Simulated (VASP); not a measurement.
Computed with PBE GGA, VASP's PBE PAW potentials (set 64) (plane waves; VASP).

VASP ran on this input.

INCAR:
```
NELECT = 14.98
GGA = PE
PREC = Accurate
NELM = 100   # most electronic steps
LCHARG = F
ISIF = 2   # forces and stress, cell fixed
LREAL = F   # projection in real space or not
LWAVE = F
LMAXMIX = 6   # l cut-off of mixed one-centre charges
ENCUT = 520   # plane-wave cut-off (eV)
LASPH = T   # aspherical one-centre terms
ALGO = Normal   # blocked Davidson
ISMEAR = 0
EDIFF = 1E-6
SIGMA = 0.05
SYSTEM = HfN
```

**KPOINTS**
```
Automatic mesh
0
Gamma
13 13 13
0 0 0
```

POSCAR:
```
HfN
2.3169080
  0.0000000000   1.0000000000   0.9586034491
  0.9714636921   0.0000000000   0.9586034491
  0.9714636921   1.0000000000   0.0000000000
Hf N
1 1
Cartesian
  0.0000000000   0.0000000000   0.0000000000
  1.0136699037   1.0000000000   0.9586034491
```

POTCAR, in this order: Hf_pv N (PBE.64 set). Program: vasp_std.

The cell is charged, with a uniform compensating background. Unless said otherwise, spin-orbit coupling is left out, though it shifts the bands of the heavy elements here.

Q: Predict the energy per atom (σ→0), pressure, largest force, band gap (on the k-mesh).

A: 
```json
{
  "energy per atom (σ→0)": "-1053.2 kJ/mol of atoms",
  "band gap (on the k-mesh)": "none (metal, semimetal or under 0.01 eV)",
  "pressure": "2.67 GPa",
  "largest_force": "1.196 eV/Å"
}
```

OSZICAR:
```
...
DAV:   7    -0.218556045868E+02    0.61514E-01   -0.69312E-01  8806   0.770E+00    0.264E+01
DAV:   8    -0.218430443094E+02    0.12560E-01   -0.12589E-01  9100   0.340E+00    0.618E+00
DAV:   9    -0.218330515329E+02    0.99928E-02   -0.55465E-02  9094   0.167E+00    0.157E+00
DAV:  10    -0.218326089407E+02    0.44259E-03   -0.21944E-03  8919   0.433E-01    0.351E-01
DAV:  11    -0.218326191396E+02   -0.10199E-04   -0.20044E-04  9492   0.132E-01    0.677E-02
DAV:  12    -0.218326150851E+02    0.40545E-05   -0.16000E-05  8980   0.370E-02    0.319E-02
DAV:  13    -0.218326147549E+02    0.33024E-06   -0.63737E-07  5048   0.898E-03
   1 F= -.21832615E+02 E0= -.21832172E+02  d E =-.885801E-03
```

The compound is HfN in the rock salt structure. The cell is strained to face-centred orthorhombic and was not relaxed at this level, and atoms are displaced from their ideal sites. The run is one of a series of settings (ISMEAR = 0, NELECT = 14.98, SIGMA = 0.05 against the base run), some of them coarse on purpose. The electron count is fractional (14.98) and the run is not spin-polarised, so the bands can't all be full or empty, and the result is a metal.
